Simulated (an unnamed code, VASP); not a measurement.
**Cross-check of GeS (honeycomb GeS, 1 layer) between VASP and the unnamed code**

Wanted: the spread between two codes on one cell, functional and k mesh. Of the first pair: The structure shown is the start of the unnamed-code relaxation below; VASP solves that cell, so the two are compared at the walk's first step.

Main program and level: unnamed code; plane waves, with VASP 6.6.1 beside it; PBE.

**1. The structure**

The cell holds 2 atoms: 1 S and 1 Ge. Its edges and angles: a = 3.490 Å, b = 3.490 Å, c = 18.360 Å, α = 90.0°, β = 90.0°, γ = 120.0°. Vacuum lies along c.

**2. The unnamed code: relaxation, PBE**

The unnamed code runs on its default PAW (the set named soft_2) files.

The two programs are compared at the cell with which this relaxation starts, whose forces are those of its first step.

The input, input.yaml:

```yaml
crystal:
  lattice:
    - [3.49, 0.0, 0.0]
    - [-1.745, 3.0224286592, 0.0]
    - [0.0, 0.0, 18.36]
  atoms:
    - { symbol: S, position: [0.6666666667, 0.3333333333, 0.462962963] }
    - { symbol: Ge, position: [0.3333333333, 0.6666666667, 0.537037037] }
kpoints:
  mp_grid: { grid: [12, 12, 1] }
hamiltonian:
  xc: pbe
scf:
  occupations: { method: fermi_dirac, width: 0.05 }
  convergence: { dr2_threshold: 1.0e-08 }
efield:
  axis: 3
  dipole_correction: true
  ramp_position: 0.97
  ramp_width: 0.04
relax:
  f_tol: 0.01
  cell: { fix: [c, alpha, beta] }
output:
  write_potential: true
  write_density: true
  volumetric_format: npy
```

Run with:

```sh
$ dft run input.yaml --threads 4 --pin off --max-ram 8192MiB --backend cpu --events-out ev --progress --plain --runs-dir out
```

Numbers of over 12 decimals in the logs are rounded to 6 here.

The log of the run:

```text
Warning: relax.cell: scf.convergence.dr2_threshold = 1e-8 eV is looser than the 2e-10 eV advised for a relaxation that steers and ends on the stress (1e-10 eV for each atom of the cell: 2). What an SCF threshold leaves in a stress goes as its square root, and in the free energy as the threshold itself, and one threshold admits the most on a small cell: [figures from the program's tests cut] Set scf.convergence.dr2_threshold to 2e-10 eV or tighter. The threshold is an SCF's pass mark: one that does not reach it within its budget of iterations ends unconverged, or closes short of it on a stop that the run arms, and scf.convergence.dr2_threshold's page says what that costs each kind of run
Engine: dft, aarch64-unknown-linux-gnu
Pseudopotentials: kind: paw
Pseudopotential: S, paw, valence charge 6, recommended cutoff 420 eV (normal), S.paw
Pseudopotential: Ge, paw, valence charge 14, recommended cutoff 420 eV (normal), Ge.paw
Functional definition: PBE
  parameter kappa = 0.804
  parameter beta = 0.066725
  exchange = pbe_x(kappa = kappa, mu = beta*pi^2/3)
  correlation = pbe_c(beta = beta)
Crystal: 2 atoms, lattice volume = 193.666 Å³
Basis set: ecut = 420 eV, 3775 PW (Γ), exchange–correlation on 48×48×250 points (8 copies of the dense FFT grid, shifted against one another)
Bands: 14, of which v1, the nominal top of the filled ones, is band 10 counted from 1 (9 counted from 0)
Symmetry: 6 space group operations
Space group: P3m1 (ITA 156), of the structure as read, at distance tolerance 5.8e-5 Å
k-points: 19 of 144 (time reversal used)
Non-local potential: S, projectors of the file, l = 0: 2, l = 1: 2, l = 2: 2
Non-local potential: Ge, projectors of the file, l = 0: 2, l = 1: 2, l = 2: 3, l = 3: 1
PAW form: soft (Blöchl's): semilocal exchange-correlation on the pseudo side does not see the compensation charge
PAW one-centre angular grid: S, 110 points (default); XC on 64 Gauss nodes
PAW one-centre angular grid: Ge, 590 points (default); XC on 64 Gauss nodes
Initial density: superposition of atomic densities (neutral atoms: chi_scale 0, normalization atom), corrected by the library's trained network
Initial wavefunctions: pseudopotential atomic-orbital guess
Functional: x = pbe(κ = 0.804, μ = 0.219515), c = pbe(β = 0.066725)
SCF iter   1: F=—  HF=-5197.473173 eV  |F-HF|=—  |Δ(HF+E_count)|=         —  Δρ=1.21e-3  dr2=5.24e-3  ethr=1.77e-3  p=0.078 e·Å  D=7.29e-2 V/Å  ΔV_dip=-1.34 eV  dr2_dipole=1.51e-3  V_vac-E_F(+/−)=4.25/5.59 eV  ⟨swp⟩=6.6  Hψ=1760  notcnv=0
efield: sawtooth ramp at fractional position 0.9700 (set: `efield.ramp_position`, or a place that a band, a saddle search or an elastic batch's reference lends), width 0.0400; the density the first Hamiltonian is built on has a dipole p = 0.078 e·Å; the dipole correction subtracts the counter field D = 7.29e-2 V/Å, which shifts the + side's vacuum level by -1.34 eV against the − side's; the planar-averaged density in the ramp window peaks in size at 4.0e-5 e/Å³
preconditioner: auto → none  [insulator: Δε(μ)=2.535 eV  Ē_g=9.875 eV  σ=0.050 eV  W_gap=1.00  n_scr=10 (ndim 8)  ℏωp=8.4 eV  f_vac=0.709  D(μ)=0.00/eV (n_scr^D=0)  ε∞_Penn≈1.7]
SCF iter   2: F=—  HF=-5197.474570 eV  |F-HF|=—  |Δ(HF+E_count)|=   1.40e-3  Δρ=9.78e-4  dr2=9.27e-3  ethr=2.62e-5  p=0.050 e·Å  D=4.63e-2 V/Å  ΔV_dip=-0.85 eV  dr2_dipole=8.35e-4  V_vac-E_F(+/−)=4.52/5.37 eV  ⟨swp⟩=3.1  Hψ=685  notcnv=0
SCF iter   3: F=—  HF=-5197.474830 eV  |F-HF|=—  |Δ(HF+E_count)|=   2.60e-4  Δρ=8.12e-4  dr2=7.84e-3  ethr=2.62e-5  p=0.062 e·Å  D=5.77e-2 V/Å  ΔV_dip=-1.06 eV  dr2_dipole=2.31e-3  V_vac-E_F(+/−)=4.40/5.46 eV  ⟨swp⟩=2.1  Hψ=395  notcnv=0
SCF iter   4: F=—  HF=-5197.473748 eV  |F-HF|=—  |Δ(HF+E_count)|=   1.08e-3  Δρ=2.62e-4  dr2=3.79e-4  ethr=2.62e-5  p=0.051 e·Å  D=4.74e-2 V/Å  ΔV_dip=-0.87 eV  dr2_dipole=1.50e-4  V_vac-E_F(+/−)=4.48/5.35 eV  ⟨swp⟩=1.7  Hψ=289  notcnv=0
SCF iter   5: F=—  HF=-5197.473846 eV  |F-HF|=—  |Δ(HF+E_count)|=   9.83e-5  Δρ=7.35e-5  dr2=1.94e-5  ethr=1.90e-6  p=0.045 e·Å  D=4.22e-2 V/Å  ΔV_dip=-0.78 eV  dr2_dipole=5.61e-6  V_vac-E_F(+/−)=4.52/5.30 eV  ⟨swp⟩=1.8  Hψ=344  notcnv=0
SCF iter   6: F=—  HF=-5197.473863 eV  |F-HF|=—  |Δ(HF+E_count)|=   1.65e-5  Δρ=1.02e-5  dr2=1.76e-7  ethr=9.72e-8  p=0.044 e·Å  D=4.11e-2 V/Å  ΔV_dip=-0.75 eV  dr2_dipole=7.99e-9  V_vac-E_F(+/−)=4.53/5.28 eV  ⟨swp⟩=2.0  Hψ=391  notcnv=0
SCF iter   7: F=—  HF=-5197.473855 eV  |F-HF|=—  |Δ(HF+E_count)|=   7.53e-6  Δρ=2.50e-6  dr2=1.13e-8  ethr=8.78e-10  p=0.044 e·Å  D=4.10e-2 V/Å  ΔV_dip=-0.75 eV  dr2_dipole=2.90e-10  V_vac-E_F(+/−)=4.53/5.28 eV  ⟨swp⟩=3.2  Hψ=531  notcnv=0
[...]
preconditioner: auto → none  [insulator: Δε(μ)=2.518 eV  Ē_g=9.921 eV  σ=0.050 eV  W_gap=1.00  n_scr=10 (ndim 8)  ℏωp=8.4 eV  f_vac=0.710  D(μ)=0.00/eV (n_scr^D=0)  ε∞_Penn≈1.7]
SCF iter   2: F=—  HF=-5197.474022 eV  |F-HF|=—  |Δ(HF+E_count)|=   2.95e-6  Δρ=7.84e-5  dr2=7.33e-5  ethr=9.29e-8  p=0.044 e·Å  D=4.11e-2 V/Å  ΔV_dip=-0.75 eV  dr2_dipole=1.52e-5  V_vac-E_F(+/−)=4.53/5.28 eV  ⟨swp⟩=3.0  Hψ=462  notcnv=0
SCF iter   3: F=—  HF=-5197.474012 eV  |F-HF|=—  |Δ(HF+E_count)|=   1.02e-5  Δρ=2.65e-5  dr2=5.34e-6  ethr=9.29e-8  p=0.043 e·Å  D=4.01e-2 V/Å  ΔV_dip=-0.74 eV  dr2_dipole=9.25e-7  V_vac-E_F(+/−)=4.54/5.27 eV  ⟨swp⟩=2.0  Hψ=318  notcnv=0
SCF iter   4: F=—  HF=-5197.474000 eV  |F-HF|=—  |Δ(HF+E_count)|=   1.20e-5  Δρ=9.17e-6  dr2=1.12e-7  ethr=2.67e-8  p=0.043 e·Å  D=4.03e-2 V/Å  ΔV_dip=-0.74 eV  dr2_dipole=7.48e-9  V_vac-E_F(+/−)=4.53/5.27 eV  ⟨swp⟩=1.6  Hψ=287  notcnv=0
SCF iter   5: F=-5197.474000 eV  HF=-5197.474000 eV  |F-HF|=7.00e-10  |Δ(HF+E_count)|=   8.84e-9  Δρ=2.16e-6  dr2=3.93e-9  ethr=5.00e-11  p=0.043 e·Å  D=4.03e-2 V/Å  ΔV_dip=-0.74 eV  dr2_dipole=7.56e-11  V_vac-E_F(+/−)=4.53/5.27 eV  ⟨swp⟩=7.6  Hψ=1704  notcnv=0
SCF 3 converged in 5 iterations: F = -5197.474000 eV  dr2 = 3.93e-9
relax step   3: F+E_penalty+E_count = -5197.47399997 eV  Δ(F+E_penalty+E_count) = -4.288e-5 eV  max|allowed force component| = 1.550e-3 eV/Å  Δτ_max = 0.0013 Å  P = -0.006 GPa  Ω = 193.729 Å³  energy of the carried Pulay correction = -1.616e-6 eV  fix = [c, alpha, beta]  reactions: c -0.002 GPa  (5 SCF iters, accepted)
Initial wavefunctions: pseudopotential atomic-orbital guess (no wavefunctions were taken with the density)
iter 1 solved again at ethr=3.60e-7 eV; its pass at ethr=3.10e-3 eV (dr2=7.21e-5 eV) is discarded
SCF iter   1: F=—  HF=-5197.473181 eV  |F-HF|=—  |Δ(HF+E_count)|=         —  Δρ=5.38e-5  dr2=1.20e-7  ethr=3.60e-7  p=0.043 e·Å  D=4.03e-2 V/Å  ΔV_dip=-0.74 eV  dr2_dipole=1.34e-10  V_vac-E_F(+/−)=4.53/5.27 eV  ⟨swp⟩=3.3  Hψ=2468  notcnv=0
efield: sawtooth ramp at fractional position 0.9700 (set: `efield.ramp_position`, or a place that a band, a saddle search or an elastic batch's reference lends), width 0.0400; the density the first Hamiltonian is built on has a dipole p = 0.043 e·Å; the dipole correction subtracts the counter field D = 4.03e-2 V/Å, which shifts the + side's vacuum level by -0.74 eV against the − side's; the planar-averaged density in the ramp window peaks in size at 5.0e-6 e/Å³
preconditioner: auto → none  [insulator: Δε(μ)=2.519 eV  Ē_g=9.912 eV  σ=0.050 eV  W_gap=1.00  n_scr=10 (ndim 8)  ℏωp=8.4 eV  f_vac=0.710  D(μ)=0.00/eV (n_scr^D=0)  ε∞_Penn≈1.7]
SCF iter   2: F=—  HF=-5197.473708 eV  |F-HF|=—  |Δ(HF+E_count)|=   5.27e-4  Δρ=2.69e-5  dr2=3.19e-8  ethr=5.99e-10  p=0.043 e·Å  D=4.03e-2 V/Å  ΔV_dip=-0.74 eV  dr2_dipole=3.31e-11  V_vac-E_F(+/−)=4.53/5.27 eV  ⟨swp⟩=3.0  Hψ=552  notcnv=0
SCF iter   3: F=—  HF=-5197.473991 eV  |F-HF|=—  |Δ(HF+E_count)|=   2.83e-4  Δρ=3.06e-6  dr2=9.06e-9  ethr=5.00e-11  p=0.043 e·Å  D=4.03e-2 V/Å  ΔV_dip=-0.74 eV  dr2_dipole=9.16e-11  V_vac-E_F(+/−)=4.53/5.27 eV  ⟨swp⟩=14.2  Hψ=2184  notcnv=0
SCF iter   4: F=-5197.474001 eV  HF=-5197.474001 eV  |F-HF|=3.45e-7  |Δ(HF+E_count)|=   9.51e-6  Δρ=4.56e-7  dr2=1.18e-9  ethr=4.53e-11  p=0.043 e·Å  D=4.03e-2 V/Å  ΔV_dip=-0.74 eV  dr2_dipole=1.07e-10  V_vac-E_F(+/−)=4.53/5.27 eV  ⟨swp⟩=8.8  Hψ=1823  notcnv=0
SCF 4 converged in 4 iterations: F = -5197.474001 eV  dr2 = 1.18e-9
relax step   4: F+E_penalty+E_count = -5197.47400101 eV  Δ(F+E_penalty+E_count) = -1.042e-6 eV  max|allowed force component| = 1.532e-3 eV/Å  Δτ_max = 0.0000 Å  P = -0.006 GPa  Ω = 193.729 Å³  fix = [c, alpha, beta]  reactions: c -0.002 GPa  stress off target by 8.23e-3 GPa on what of the cell is left free  SCF on the basis re-selected at this cell (its energy is not comparable with the rows above)  (4 SCF iters)
basis re-selected at this cell: Δ(F+E_penalty+E_count) = -1.042e-6 eV, ΔP = +0.000 GPa vs the last step (what re-selecting the basis moved, of the pressure what is left beyond the Pulay correction that the steps carried, after the strain that the cell walked since its last selection, with what the two solves' SCF thresholds leave and, on support functions, any second-order correction that the steps lacked; it is no m [...]
WARN: The input density's exchange-correlation potential varies sharply where the density is thin. Do not read a vacuum level from v_tot or v_xc, or from such a field of the output density. On a cell that repeats whose density bears no net charge and no dipole along the vacuum's axis use v_es (v_loc + v_h of the components); under efield.dipole_correction with no amplitude use v_es + v_field, which holds any external [...]
SCF converged after 4 iterations
Free energy (F): -5197.474001 eV
Harris-Foulkes:  -5197.474001 eV  (|F-HF|=3.45e-7)
Internal energy: -5197.474001 eV  (E = F + TS)
E sigma→0 (E₀):  -5197.474001 eV
Fermi energy:    -2.167134 eV
Dipole field:    D = 0.040295 V/Å  (p = 0.043140 e·Å, saw-weighted, corrected)
Work function:   Φ+ = 4.5336 eV   Φ− = 5.2734 eV
Levels:          The Fermi level and band energies are counted from a zero that moves with the ramp; work functions are not
--- Per-component energies (eV) ---
  E_band       = -351.579457
  E_kinetic    = 215.163983
  E_local      = -10132.454203  (includes V_loc(G=0)·N_el)
  E_nonlocal   = 443.740709
  E_hartree    = 4791.538123
  E_xc         = -171.575188
  E_vxc        = -150.285895  (∫ρ·V_xc dr)
  E_paw        = -2616.139804  (= ΣΔE_a)
  E_vpaw       = -310.459748  (= ΣTr[D̂ρ^β])
  E_aug_tail   = 0.000312  (compensation charges beyond the density's cutoff)
  E_efield     = 0.000869  (sawtooth field / dipole correction)
  E_vefield    = -0.364604  (∫n·V_field dr)
  E_ewald      = 2272.251198
  E_smearing   = -0.000000  (= −TS)
  E_closure    = -0.000000  (closes the sum)
  Σ components = -5197.474001   (vs F -5197.474001, Δ=0.00e0)
--- Forces (eV/Å), atoms counted from 1 ---
  atom   1  S      0.00000000    -0.00000000     0.00154018
  atom   2  Ge    -0.00000000     0.00000000    -0.00152286
  max |Σ_I F_I| component: 1.73e-5 eV/Å
--- Stress (GPa, compression-positive) ---
       -0.008230      -0.000000       0.000000
       -0.000000      -0.008230      -0.000000
        0.000000      -0.000000      -0.001663
  P = ⅓ Tr σ = -0.0060 GPa (-0.060 kbar)
--- Band table (eV; the first three rows and the last of 19) ---
  k-point 0: bands = [... 6 lower, -9.6129, -3.8413, -3.8413, -3.7314, -0.4052, 1.7461, 1.7461, 2.0701]
  k-point 1: bands = [... 6 lower, -9.5788, -4.4408, -3.9653, -3.6355, -0.0516, 1.5027, 1.8686, 2.2123]
  k-point 2: bands = [... 6 lower, -9.5186, -5.4930, -4.2705, -3.5262, -0.0344, 1.5072, 2.1120, 2.6090]
  k-point 18: bands = [... 6 lower, -10.6624, -7.4321, -5.6204, -4.1426, -0.7552, 1.4378, 2.4063, 5.5902]
--- Relaxed structure (3 steps of the walk, 3 accepted, 1 SCFs on fresh bases) ---
  F+E_penalty+E_count = -5197.47400101 eV   max|allowed force component| = 1.532e-3 eV/Å   (the final SCF, on the basis selected at the relaxed cell)
  cell:  # Å, volume = 193.7292 Å³
    - [3.490566, 0, 0]
    - [-1.745283, 3.022919, 0]
    - [0, 0, 18.36]
  atoms:
    - { symbol: S, position: [0.666667, 0.333333, 0.463102] }
    - { symbol: Ge, position: [0.333333, 0.666667, 0.536898] }
```

Elapsed: 4.2 s, on 4 threads of Arm Neoverse V2, shared host; peak memory 0.44 GiB.

**3. VASP: single point, PBE, start cell, pair 1**

The same cell, functional, mesh and smearing now go to VASP, with its own data sets.

Lines of VASP's logs that name or quote its potential files are left out.

The input, INCAR:

```
SYSTEM = GeS
PREC = Accurate
ENCUT = 410
EDIFF = 1E-06
NELM = 120
ISMEAR = -1
SIGMA = 0.05
LREAL = .FALSE.
ALGO = Normal
GGA = PE
NBANDS = 16
LORBIT = 11
LWAVE = .FALSE.
LCHARG = .FALSE.
ISIF = 2
LDIPOL = .TRUE.
IDIPOL = 3
DIPOL = 0.5 0.5 0.5
LVHAR = .TRUE.
LASPH = .TRUE.
GGA_COMPAT = .FALSE.
EFERMI = MIDGAP
NELMDL = -8
```

The input, POSCAR:

```
GeS
1.0
    3.4900000000      0.0000000000      0.0000000000
   -1.7450000000      3.0224290000      0.0000000000
    0.0000000000      0.0000000000     18.3600000000
S Ge
1 1
Direct
    0.6666666115      0.3333332230      0.4629629630
    0.3333332230      0.6666664461      0.5370370370
```

The input, KPOINTS:

```
Automatic mesh
0
Gamma
12 12 1
0 0 0
```

Potentials, in the order of the species: S and Ge_d (PBE family, release 64).

Run with:

```sh
$ mpirun -np 1 vasp_std
```

The log of the run:

```text
[banner, memory and clock lines left out]
running    1 mpi-ranks, on    1 nodes
 distrk:  each k-point on    1 cores,    1 groups
 distr:  one band on    1 cores,    1 groups

 POSCAR found type information on POSCAR S Ge
 POSCAR found :  2 types and       2 ions
 LDA part: xc-table for (Slater+PW92), standard interpolation
 POSCAR, INCAR and KPOINTS ok, starting setup
 FFT: planning ... GRIDC
 FFT: planning ... GRID_SOFT
 FFT: planning ... GRID
 WAVECAR not read
 entering main loop
       N       E                     dE             d eps       ncg     rms          rms(c)
DAV:   1     0.123467611692E+03    0.12347E+03   -0.86060E+03   616   0.115E+03
DAV:   2     0.763677928090E+01   -0.11583E+03   -0.11275E+03   768   0.259E+02
DAV:   3    -0.871786531659E+01   -0.16355E+02   -0.16311E+02   784   0.103E+02
DAV:   4    -0.925474625691E+01   -0.53688E+00   -0.53674E+00   760   0.217E+01
DAV:   5    -0.928693438199E+01   -0.32188E-01   -0.32188E-01   944   0.535E+00
DAV:   6    -0.928727446518E+01   -0.34008E-03   -0.34008E-03   896   0.446E-01
DAV:   7    -0.928729004947E+01   -0.15584E-04   -0.15584E-04   968   0.876E-02
DAV:   8    -0.928729055467E+01   -0.50520E-06   -0.50521E-06   912   0.145E-02    0.633E+00
DAV:   9    -0.907082665456E+01    0.21646E+00   -0.98863E-01  1000   0.558E+00    0.468E+00
DAV:  10    -0.905873395304E+01    0.12093E-01   -0.19458E-01   688   0.270E+00    0.978E-01
DAV:  11    -0.905670689258E+01    0.20271E-02   -0.30615E-02   856   0.107E+00    0.231E-01
DAV:  12    -0.905613997539E+01    0.56692E-03   -0.29247E-03   832   0.334E-01    0.108E-01
DAV:  13    -0.905605784845E+01    0.82127E-04   -0.98029E-04   848   0.176E-01    0.668E-02
DAV:  14    -0.905605204911E+01    0.57993E-05   -0.12602E-04   816   0.735E-02    0.228E-02
DAV:  15    -0.905607470870E+01   -0.22660E-04   -0.83174E-05   776   0.449E-02    0.937E-03
DAV:  16    -0.905611497785E+01   -0.40269E-04   -0.10462E-05   760   0.180E-02    0.816E-03
DAV:  17    -0.905624319087E+01   -0.12821E-03   -0.24857E-05   688   0.176E-02    0.854E-03
DAV:  18    -0.905627677881E+01   -0.33588E-04   -0.28618E-06   624   0.584E-03    0.438E-03
DAV:  19    -0.905630044667E+01   -0.23668E-04   -0.25968E-06   576   0.583E-03    0.187E-03
DAV:  20    -0.905631053903E+01   -0.10092E-04   -0.53732E-07   592   0.305E-03    0.114E-03
DAV:  21    -0.905631674107E+01   -0.62020E-05   -0.61643E-07   616   0.227E-03    0.727E-04
DAV:  22    -0.905632059382E+01   -0.38527E-05   -0.11746E-07   608   0.114E-03    0.638E-04
DAV:  23    -0.905632404180E+01   -0.34480E-05   -0.22057E-07   576   0.104E-03    0.268E-04
DAV:  24    -0.905632462438E+01   -0.58259E-06   -0.14508E-08   624   0.453E-04
   1 F= -.90563246E+01 E0= -.90563246E+01  d E =-.706931E-11
```

Hardware: 1 MPI rank of AMD EPYC 9R45 (Zen 5), shared host.

[end of part 1 of 2]

[Lines on the potential files, build, host, timing and source positions are cut from VASP's logs without a mark.]

[Logs are printed without paths, hosts, clocks, repeated set-up lines and the standing remarks that a program may print on its own settings, such as how far it seeks lower states.]

[Hosts, paths, dates, database ids (printed as entryN), source tags and the programs' standing remarks are cut or masked in the printed files.]

[VASP runs that did not converge can be left out without a line of their own.]
